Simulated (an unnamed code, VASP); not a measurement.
# Ta2NF2: VASP beside the unnamed code, part 2 of 2

One calculation is typed for both programs; each brings its own data sets and cutoff. How far apart do they land? The cell is taken from a series of runs on this material, whose earlier steps may have relaxed, scaled, displaced or heated it; both programs get it as it stands.

VASP 6.6.1 and the unnamed code.

So far: Starting point; VASP: single point, PBEsol.

## (3) the unnamed code: single point, PBEsol

Level of this step: the unnamed code beside VASP: Kohn-Sham DFT, plane waves, PBEsol (unnamed code).

The unnamed code runs on its default PAW (the set named soft_2) files.

The same cell, functional, mesh and smearing now go to the unnamed code, which takes its cutoff from its data sets.

Contents of input.yaml:

```yaml
crystal:
  lattice:
    - [4.882511132, 2.8189191165, 0.0]
    - [0.0, 5.6378382328, 0.0]
    - [0.0, 0.0, 33.2]
  atoms:
    - { symbol: "N", position: [3.645e-07, -3.645e-07, 0.2945784174] }
    - { symbol: "N", position: [0.3333333333, 0.3333333333, 0.3012047151] }
    - { symbol: "N", position: [0.6666663021, 0.6666670312, 0.3078313253] }
    - { symbol: Ta, position: [1.005789381, 0.3217535469, 0.3310790128] }
    - { symbol: Ta, position: [0.3217535469, 0.6724564048, 0.3310790082] }
    - { symbol: Ta, position: [0.6724572821, 1.0057896283, 0.3310790105] }
    - { symbol: Ta, position: [0.3449131198, 0.994210619, 0.2713306304] }
    - { symbol: Ta, position: [0.6608769286, 0.3449131198, 0.2713306258] }
    - { symbol: Ta, position: [0.9942103717, 0.6608760513, 0.2713306281] }
    - { symbol: F, position: [0.3471818097, 0.9930758291, 0.3707334735] }
    - { symbol: F, position: [0.6597420687, 0.3471818097, 0.3707336663] }
    - { symbol: F, position: [0.993076624, 0.65974211, 0.3707335699] }
    - { symbol: F, position: [1.0069241709, 0.319484857, 0.2316759722] }
    - { symbol: F, position: [0.319484857, 0.6735912646, 0.2316761651] }
    - { symbol: F, position: [0.6735912233, 1.006923376, 0.2316760686] }
  periodic: [true, true, false]
kpoints:
  mp_grid: { grid: [9, 9, 1] }
hamiltonian:
  xc: pbesol
scf:
  occupations: { method: methfessel_paxton, width: 0.15 }
output:
  forces: true
  stress: true
  eigenvalues: true
```

Run with:

```console
$ dft run input.yaml --threads 8 --pin off --max-ram 14336MiB --backend cpu --events-out ev --progress --plain --runs-dir out
```

Numbers of over 12 decimals in the logs are rounded to 6 here.

The log of the run:

```text
Warning: the atoms were moved onto the symmetric positions of the space group found under crystal.symmetry.tolerance 1.0e-5 (fractional; no operation is sought that the atoms, as they stand in a round, miss by more than twice it, and no atom is moved by as much as it), and the run uses the moved positions. Before a round's move an operation carried an atom to 7.87e-6 Å from where it should land, the largest such dist [...]
Engine: dft, aarch64-unknown-linux-gnu
Pseudopotentials: kind: paw
Pseudopotential: N, paw, valence charge 5, recommended cutoff 420 eV (normal), N.paw
Pseudopotential: Ta, paw, valence charge 13, recommended cutoff 420 eV (normal), Ta.paw
Pseudopotential: F, paw, valence charge 7, recommended cutoff 420 eV (normal), F.paw
Functional definition: PBEsol
  exchange = pbesol_x
  correlation = pbesol_c
Crystal: 15 atoms, lattice volume = 913.890 Å³
Basis set: ecut = 420 eV, 17871 PW (Γ), exchange–correlation on 80×80×450 points (8 copies of the dense FFT grid, shifted against one another)
Bands: 83, of which v1, the nominal top of the filled ones, is band 68 counted from 1 (67 counted from 0)
Symmetry: 6 space group operations
Space group: P-3 (ITA 147), of the structure as read, at distance tolerance 9.7e-5 Å
k-points: 15 of 81
Non-local potential: N, projectors of the file, l = 0: 2, l = 1: 2, l = 2: 1
Non-local potential: Ta, projectors of the file, l = 0: 3, l = 1: 2, l = 2: 2, l = 3: 1
Non-local potential: F, projectors of the file, l = 0: 2, l = 1: 2, l = 2: 1
PAW form: soft (Blöchl's): semilocal exchange-correlation on the pseudo side does not see the compensation charge
PAW frozen core: N, regenerated for the run's functional, and the local potential with it (the file was generated under x = pbe(κ = 0.804, μ = 0.219515), c = pbe(β = 0.066725))
PAW frozen core: Ta, regenerated for the run's functional, and the local potential with it (the file was generated under x = pbe(κ = 0.804, μ = 0.219515), c = pbe(β = 0.066725))
PAW frozen core: F, regenerated for the run's functional, and the local potential with it (the file was generated under x = pbe(κ = 0.804, μ = 0.219515), c = pbe(β = 0.066725))
PAW one-centre angular grid: N, 110 points (default); XC on 64 Gauss nodes
PAW one-centre angular grid: Ta, 590 points (default); XC on 64 Gauss nodes
PAW one-centre angular grid: F, 110 points (default); XC on 64 Gauss nodes
Initial density: superposition of atomic densities (neutral atoms: chi_scale 0, normalization atom), corrected by the library's trained network
Initial wavefunctions: pseudopotential atomic-orbital guess
Functional: x = pbesol(κ = 0.804, μ = 0.123457), c = pbesol(β = 0.046)
SCF iter   1: F=—  HF=-64784.456891 eV  |F-HF|=—  |Δ(HF+E_count)|=         —  Δρ=7.92e-3  dr2=5.99e-1  ethr=1.77e-3  ⟨swp⟩=11.9  Hψ=8539  notcnv=0
preconditioner: auto → LDOS  [metal: Δε(μ)=0.058 eV  Ē_g=9.105 eV  σ=0.150 eV  W_gap=0.32  n_scr=110 (ndim 8)  ℏωp=10.6 eV  f_vac=0.784  D(μ)=5.47/eV (n_scr^D=10)  β→1.0]
SCF iter   2: F=—  HF=-64784.379119 eV  |F-HF|=—  |Δ(HF+E_count)|=   7.78e-2  S|Δr|=    0.00e0  Δρ=5.96e-3  dr2=2.12e-1  ethr=4.44e-4  ⟨swp⟩=3.3  Hψ=2492  notcnv=0  defer=96
SCF iter   3: F=—  HF=-64784.328541 eV  |F-HF|=—  |Δ(HF+E_count)|=   5.06e-2  S|Δr|=    0.00e0  Δρ=1.46e-3  dr2=1.19e-2  ethr=1.57e-4  ⟨swp⟩=4.0  Hψ=2924  notcnv=0  defer=96
SCF iter   4: F=—  HF=-64784.326691 eV  |F-HF|=—  |Δ(HF+E_count)|=   1.85e-3  S|Δr|=    0.00e0  Δρ=2.01e-4  dr2=4.84e-4  ethr=8.81e-6  ⟨swp⟩=3.7  Hψ=3045  notcnv=0  defer=91
SCF iter   5: F=—  HF=-64784.326633 eV  |F-HF|=—  |Δ(HF+E_count)|=   5.75e-5  S|Δr|=    0.00e0  Δρ=5.61e-5  dr2=2.01e-5  ethr=3.59e-7  ⟨swp⟩=3.2  Hψ=2718  notcnv=0  defer=91
SCF iter   6: F=—  HF=-64784.326610 eV  |F-HF|=—  |Δ(HF+E_count)|=   2.31e-5  S|Δr|=    0.00e0  Δρ=1.30e-5  dr2=1.18e-6  ethr=1.49e-8  ⟨swp⟩=3.8  Hψ=3063  notcnv=0  defer=91
SCF iter   7: F=-64784.326613 eV  HF=-64784.326612 eV  |F-HF|=3.29e-7  |Δ(HF+E_count)|=   2.48e-6  S|Δr|=    0.00e0  Δρ=3.46e-6  dr2=9.74e-8  ethr=7.41e-11  ⟨swp⟩=26.3  Hψ=10128  notcnv=0
SCF 1 converged in 7 iterations: F = -64784.326613 eV  dr2 = 9.74e-8
  greatest PAW one-centre occupation: 1.000 electrons in one spin orbital (limit 2), on the Ta atom at site 8 (counted from 0), in its partial waves of l = 0
SCF converged after 7 iterations
Stability not checked: this state was not tested for a lower state beside it, because cold or Methfessel-Paxton smearing, or corrected tetrahedra, fill the levels in a way that the test cannot read (fill_not_monotonic; see scf.lower_state_search)
Free energy (F): -64784.326613 eV
Harris-Foulkes:  -64784.326612 eV  (|F-HF|=3.29e-7)
Internal energy: -64784.324212 eV  (E = F + TS)
E sigma→0 (E₀):  -64784.326012 eV
Entropy (-TS):   -0.002401 eV (-0.160 meV/atom)
Fermi energy:    -3.584210 eV
--- Per-component energies (eV) ---
  E_band       = -3473.712698
  E_kinetic    = 3849.673525
  E_local      = -396996.279051  (includes V_loc(G=0)·N_el)
  E_nonlocal   = 688.825092
  E_hartree    = 196097.978180
  E_xc         = -1955.772102
  E_vxc        = -2063.971899  (∫ρ·V_xc dr)
  E_paw        = -51168.033503  (= ΣΔE_a)
  E_vpaw       = -1147.924287  (= ΣTr[D̂ρ^β])
  E_aug_tail   = 0.013269  (compensation charges beyond the density's cutoff)
  E_ewald      = 184697.649548
  E_core_change = 1.620831  (= ΣΔE_core)
  E_smearing   = -0.002401  (= −TS)
  E_closure    = 0.000000  (closes the sum)
  Σ components = -64784.326613   (vs F -64784.326613, Δ=0.00e0)
--- Forces (eV/Å), atoms counted from 1 ---
  atom   1  N     -0.00000000    -0.00000000     0.14216633
  atom   2  N      0.00000000     0.00000000     0.00000000
  atom   3  N      0.00000000     0.00000000    -0.14216633
  atom   4  Ta    -0.02330895    -0.62563226     0.48119111
  atom   5  Ta    -0.53015895     0.33300228     0.48119111
  atom   6  Ta     0.55346791     0.29262998     0.48119111
  atom   7  Ta     0.53015895    -0.33300228    -0.48119111
  atom   8  Ta     0.02330895     0.62563226    -0.48119111
  atom   9  Ta    -0.55346791    -0.29262998    -0.48119111
  atom  10  F      0.02126075     0.11409392    -0.05047614
  atom  11  F     -0.10943861    -0.03863462    -0.05047614
  atom  12  F      0.08817786    -0.07545931    -0.05047614
  atom  13  F      0.10943861     0.03863462     0.05047614
  atom  14  F     -0.02126075    -0.11409392     0.05047614
  atom  15  F     -0.08817786     0.07545931     0.05047614
  max |Σ_I F_I| component: 1.18e-16 eV/Å
--- 2D stress c σ (N/m, compression-positive) ---
       -1.181321      -0.000000       0.000000
        0.000000      -1.181321       0.000000
        0.000000       0.000000       0.000000
  P = ½ c Tr σ = -1.1813 N/m
--- Band table (eV; the first three rows and the last of 15) ---
  k-point 0: bands = [... 64 lower, -5.2647, -5.2636, -5.2636, -5.1474, -4.1747, -3.7170, -2.8426, -1.9564 (-1.9564°), ... 11 higher]
  k-point 1: bands = [... 64 lower, -5.4737, -4.8788, -4.7262, -4.4164, -4.0614, -3.4938, -2.9410, -2.2555, ... 11 higher]
  k-point 2: bands = [... 64 lower, -5.6135, -4.4443, -4.1713, -3.8760, -3.6269, -3.0229, -3.0148, -2.5648, ... 11 higher]
  k-point 14: bands = [... 64 lower, -4.3246, -4.3246, -4.0027, -4.0027, -3.7845, -2.4937, -2.4937, -2.4768, ... 11 higher]
  ° read free of the cell's end (the report's vacuum.weakly_bound_levels)
```

Run time: 9.9 s. Hardware: 8 threads of Arm Neoverse V2, shared host; peak memory 3.6 GiB.

Reading the cycles: dr2 is the Hartree energy of the density residual (eV), the measure of convergence; HF is the Harris–Foulkes estimate of the energy, which meets the free energy F at convergence.

## (4) Side by side

Known differences besides the potentials themselves: the unnamed code cuts the interaction across the vacuum, VASP repeats the sheet with a dipole correction; the data sets differ in valence electrons: 135 a cell in the unnamed code, 123 in VASP; the data sets hold 135 valence electrons in the unnamed code (default PAW (the set named soft_2) files) and 123 in VASP; the cutoff is 420 eV in the unnamed code and 520 eV in VASP; the unnamed code makes its cores anew for this functional, VASP keeps those of its PBE data sets. Total energies have different zeros and are not compared.

Forces on 7 of the 15 atoms, those with the largest forces and the largest differences (eV/Å; atoms numbered as in POSCAR):

```
atom         unnamed x, y, z            VASP x, y, z
  N3    0.000, 0.000, -0.142    0.000, 0.000, -0.149
 Ta4   -0.023, -0.626, 0.481   -0.018, -0.637, 0.534
 Ta5    -0.530, 0.333, 0.481    -0.543, 0.334, 0.534
 Ta6     0.553, 0.293, 0.481     0.561, 0.303, 0.534
 Ta7   0.530, -0.333, -0.481   0.543, -0.334, -0.534
 Ta8    0.023, 0.626, -0.481    0.018, 0.637, -0.534
 Ta9  -0.553, -0.293, -0.481  -0.561, -0.303, -0.534
```

The forces differ by 22 meV/Å r.m.s., which is 7.1 % of the r.m.s. force of 0.31 eV/Å (both taken over all components).

## (5) What the set-up changes

Further runs change the set-up of one program: the unnamed code's method, potentials or start, or VASP's data sets, cutoff or form of LDA. The table gives the unnamed code less VASP for each quantity, since a change that brings one quantity closer may part another.

```
                                      run  r.m.s. force difference (meV/Å)
                                 as above                               22
VASP with the data sets N, Ta_sv_GW and F                               12
```

## (6) the unnamed code: single point, PBEsol

A single point gives forces, pressure and levels at one fixed geometry, so differences don't come from the geometry; what else differs is listed under the comparison.

The cell is taken from a series of runs on this material, whose earlier steps may have relaxed, scaled, displaced or heated it; both programs get it as it stands.

Contents of input.yaml:

```yaml
crystal:
  lattice:
    - [4.882511132, 2.8189191165, 0.0]
    - [0.0, 5.6378382328, 0.0]
    - [0.0, 0.0, 33.2]
  atoms:
    - { symbol: "N", position: [5.302e-07, -5.302e-07, 0.2915664166] }
    - { symbol: "N", position: [0.3333333333, 0.3333333333, 0.3012046678] }
    - { symbol: "N", position: [0.6666661364, 0.6666671969, 0.3108433735] }
    - { symbol: Ta, position: [1.0084209179, 0.3164900076, 0.3310790138] }
    - { symbol: Ta, position: [0.3164900076, 0.6750881039, 0.3310790071] }
    - { symbol: Ta, position: [0.67508938, 1.0084212775, 0.3310790105] }
    - { symbol: Ta, position: [0.3501766591, 0.9915790821, 0.2713306314] }
    - { symbol: Ta, position: [0.6582452294, 0.3501766591, 0.2713306248] }
    - { symbol: Ta, position: [0.9915787225, 0.6582439533, 0.2713306281] }
    - { symbol: F, position: [0.3534765716, 0.9899284787, 0.3707334297] }
    - { symbol: F, position: [0.6565945242, 0.3534765717, 0.3707337102] }
    - { symbol: F, position: [0.9899296348, 0.6565945843, 0.3707335699] }
    - { symbol: F, position: [1.0100715213, 0.313190095, 0.2316759284] }
    - { symbol: F, position: [0.313190095, 0.6767388091, 0.2316762089] }
    - { symbol: F, position: [0.676738749, 1.0100703652, 0.2316760686] }
  periodic: [true, true, false]
kpoints:
  mp_grid: { grid: [9, 9, 1] }
hamiltonian:
  xc: pbesol
scf:
  occupations: { method: methfessel_paxton, width: 0.15 }
output:
  forces: true
  stress: true
  eigenvalues: true
  write_density: true
  write_potential: true
  elf: true
  volumetric_format: npy
```

The log of the run:

```text
[...]
Crystal: 15 atoms, lattice volume = 913.890 Å³
Basis set: ecut = 420 eV, 17871 PW (Γ), exchange–correlation on 80×80×450 points (8 copies of the dense FFT grid, shifted against one another)
Bands: 83, of which v1, the nominal top of the filled ones, is band 68 counted from 1 (67 counted from 0)
Symmetry: 6 space group operations
[...]
k-point 1: bands = [... 64 lower, -5.5823, -4.9994, -4.8479, -4.5452, -4.0849, -3.5888, -3.2146, -2.2930, ... 11 higher]
  k-point 2: bands = [... 64 lower, -5.6872, -4.5753, -4.3167, -3.9490, -3.7487, -3.2465, -3.0964, -2.6008, ... 11 higher]
  k-point 14: bands = [... 64 lower, -4.5400, -4.5400, -4.0561, -4.0561, -3.7623, -2.5808, -2.5808, -2.5256, ... 11 higher]
  ° read free of the cell's end (the report's vacuum.weakly_bound_levels)
[key lines of the parts left out:]
SCF converged after 8 iterations
Free energy (F): -64784.347963 eV
Fermi energy:    -3.720142 eV
P = ½ c Tr σ = -2.1738 N/m
```

It took 15 s on 8 threads of Arm Neoverse V2, shared host; peak memory 3.6 GiB.

## (7) VASP: single point, PBEsol

The same cell, functional, mesh and smearing now go to VASP, with its own data sets and cutoff.

Contents of INCAR:

```
SYSTEM = Ta2NF2
PREC = Accurate
ENCUT = 520
EDIFF = 1E-06
NELM = 120
ISMEAR = 1
SIGMA = 0.15
LREAL = .FALSE.
ALGO = Normal
GGA = PS
NBANDS = 76
LASPH = .TRUE.
LORBIT = 11
LWAVE = .FALSE.
LCHARG = .FALSE.
ISIF = 2
LDIPOL = .TRUE.
IDIPOL = 3
DIPOL = 0.5 0.5 0.301
LVHAR = .TRUE.
GGA_COMPAT = .FALSE.
NELMDL = -8
KPAR = 4
```

Contents of POSCAR:

```
Ta2NF2
1.0
    4.8825111320      2.8189191165      0.0000000000
    0.0000000000      5.6378382328      0.0000000000
    0.0000000000      0.0000000000     33.2000000000
N Ta F
3 6 6
Direct
    0.9999994698      0.9999994698      0.2915664166
    0.3333328031      0.3333328031      0.3012048951
    0.6666661364      0.6666661364      0.3108433735
    0.0084212435      0.3164892556      0.3310790862
    0.3164892556      0.6750879102      0.3310790862
    0.6750879102      0.0084212435      0.3310790862
    0.3501763506      0.9915776960      0.2713307039
    0.6582443627      0.3501763506      0.2713307039
    0.9915776960      0.6582443627      0.2713307039
    0.3534757778      0.9899279824      0.3707336457
    0.6565946491      0.3534757778      0.3707336457
    0.9899279824      0.6565946491      0.3707336457
    0.0100709571      0.3131898284      0.2316761444
    0.3131898284      0.6767376238      0.2316761444
    0.6767376238      0.0100709571      0.2316761444
```

Contents of KPOINTS:

```
Automatic mesh
0
Gamma
9 9 1
0 0 0
```

The projector-augmented-wave data sets are N, Ta_pv and F (PBE family, release 64).

Run with:

```console
$ mpirun -np 4 vasp_std
```

The log of the run:

```text
[banner, memory and clock lines left out]
running    4 mpi-ranks, on    1 nodes
[...]
[... a notice as in an earlier step ...]

 LDA part: xc-table for (Slater+PW92), standard interpolation
 POSCAR, INCAR and KPOINTS ok, starting setup
[...]
entering main loop
       N       E                     dE             d eps       ncg     rms          rms(c)
DAV:   1     0.119134486121E+04    0.11913E+04   -0.60313E+04  2872   0.129E+03
DAV:   2     0.286445502696E+01   -0.11885E+04   -0.11593E+04  3168   0.331E+02
DAV:   3    -0.146412790145E+03   -0.14928E+03   -0.14754E+03  2664   0.118E+02
DAV:   4    -0.151508866476E+03   -0.50961E+01   -0.50329E+01  2760   0.231E+01
[...]
DAV:  26    -0.136808865471E+03   -0.67207E-05   -0.27157E-07  1840   0.903E-04    0.234E-04
DAV:  27    -0.136808867279E+03   -0.18076E-05   -0.77642E-08  1832   0.550E-04    0.135E-04
DAV:  28    -0.136808867780E+03   -0.50110E-06   -0.14027E-08  1576   0.328E-04
   1 F= -.13680887E+03 E0= -.13680969E+03  d E =0.247771E-02
```

Hardware: 4 MPI ranks of Intel Xeon Platinum 8259CL at 2.50GHz (Skylake/Cascade Lake), shared host.

OUTCAR, selected parts (step 7):

```text
  Total       -3.0070771     -3.0070771      4.1151676     -0.0000001      0.0000000     -0.0000000
  in kB       -5.2718277     -5.2718277      7.2144657     -0.0000002      0.0000000     -0.0000000
  external PRESSURE =      -1.1097299 kB  Pullay stress =       0.0000000 kB

 POSITION                                       TOTAL-FORCE (eV/Angst)
 -----------------------------------------------------------------------------------
      4.88251      8.45675      9.68001        -0.000000     -0.000000      0.581605
      1.62750      2.81891     10.00000        -0.000000     -0.000000     -0.000000
      3.25500      5.63783     10.32000        -0.000000     -0.000000     -0.581605
      0.04112      1.80805     10.99183        -0.178918     -0.847798      0.927616
      1.54526      4.69819     10.99183        -0.644756      0.578847      0.927616
      3.29612      1.95050     10.99183         0.823674      0.268952      0.927616
      1.70974      6.57747      9.00818         0.644756     -0.578847     -0.927616
      3.21389      3.82978      9.00818         0.178918      0.847798     -0.927616
      4.84139      6.50625      9.00818        -0.823674     -0.268952     -0.927616
      1.72585      6.57747     12.30836        -0.049313      0.222542     -0.047922
      3.20583      3.84373     12.30836        -0.168070     -0.153977     -0.047922
      4.83333      6.49230     12.30836         0.217383     -0.068564     -0.047922
      0.04917      1.79410      7.69165         0.168070      0.153977      0.047922
      1.52915      4.69819      7.69165         0.049313     -0.222542      0.047922
      3.30418      1.96445      7.69165        -0.217383      0.068564      0.047922
 -----------------------------------------------------------------------------------
    total drift:                                0.034531      0.059808     -0.024415

  FREE ENERGIE OF THE ION-ELECTRON SYSTEM (eV)
  ---------------------------------------------------
  free  energy   TOTEN  =      -136.8088677798 eV

  energy  without entropy=     -136.8113454853  energy(sigma->0) =     -136.80969368

[... 2 parts as in an earlier step ...]

[... 1 further part left out ...]
[key lines of the parts left out:]
E-fermi :  -1.7327
```

The run ends at a pressure of -0.11 GPa, with forces up to 1.3 eV/Å.

## (8) Differences

Forces on 7 of the 15 atoms, those with the largest forces and the largest differences (eV/Å; atoms numbered as in POSCAR):

```
atom         unnamed x, y, z            VASP x, y, z
  N3    0.000, 0.000, -0.574    0.000, 0.000, -0.582
 Ta4   -0.188, -0.831, 0.877   -0.179, -0.848, 0.928
 Ta5    -0.626, 0.578, 0.877    -0.645, 0.579, 0.928
 Ta6     0.814, 0.253, 0.877     0.824, 0.269, 0.928
 Ta7   0.626, -0.578, -0.877   0.645, -0.579, -0.928
 Ta8    0.188, 0.831, -0.877    0.179, 0.848, -0.928
 Ta9  -0.814, -0.253, -0.877  -0.824, -0.269, -0.928
```

The forces differ by 21 meV/Å r.m.s., which is 4.4 % of the r.m.s. force of 0.49 eV/Å (both taken over all components).

## (9) Summary of results

```yaml
r_m_s_force_difference_single_point_pbesol: 7.1 % of the r.m.s. force
r_m_s_force_difference_single_point_pbesol: 4.4 % of the r.m.s. force
```

In words: The r.m.s. force difference is 7.1 % of the r.m.s. force (single point, PBEsol), beyond the 3 % picked in this series as the mark of a large difference. Single point, PBEsol, VASP with the data sets N, Ta_sv_GW and F: r.m.s. force difference goes from 22 to 12 meV/Å. What causes the difference of the single point, PBEsol pair stays open here. Such differences can come from data sets, numerical settings and the points named under the comparisons, not from the functional's error against experiment.

[Lines on the potential files, build, host, timing and source positions are cut from VASP's logs without a mark.]

[Logs are printed without paths, hosts, clocks, repeated set-up lines and the standing remarks that a program may print on its own settings, such as how far it seeks lower states.]

[Hosts, paths, dates, database ids (printed as entryN), source tags and the programs' standing remarks are cut or masked in the printed files.]
